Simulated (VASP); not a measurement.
Here is the system:

```yaml
crystal:
  lattice:
    - [6.67141, 0.00000, 0.00000]
    - [0.00000, 5.48367, 0.00000]
    - [0.00000, 0.00000, 3.56958]
  atoms:
    - { symbol: Hg, position: [0.61535, 0.75000, 0.74600] }
    - { symbol: Hg, position: [0.38465, 0.25000, 0.25400] }
    - { symbol: Hg, position: [0.88465, 0.25000, 0.24600] }
    - { symbol: Hg, position: [0.11535, 0.75000, 0.75400] }
    - { symbol: O, position: [0.86329, 0.75000, 0.08562] }
    - { symbol: O, position: [0.13671, 0.25000, 0.91438] }
    - { symbol: O, position: [0.63671, 0.25000, 0.58562] }
    - { symbol: O, position: [0.36329, 0.75000, 0.41438] }
```

Method: PBEsol GGA, VASP's PBE PAW potentials (set 64) (plane waves; VASP 6.6.1). Settings: 520 eV cut-off, 4×5×7 Γ-centred mesh, tetrahedra with Blöchl corrections, potentials Hg O.

Without a dispersion term in the relaxation, distances and binding between the weakly bound layers, chains or molecules are unreliable, and so is what depends on them.

Problem. Predict the energy per atom (σ→0).

Solution. 
```
Quantity                        Value
---------------------  --------------
energy per atom (σ→0)  -3.202 eV/atom
```

Total energies compare only between runs with the same potentials, cut-off and functional.

The structure comes from a computed database's HgO entry (Pnma); how it stands against other phases isn't given here. It was relaxed first.
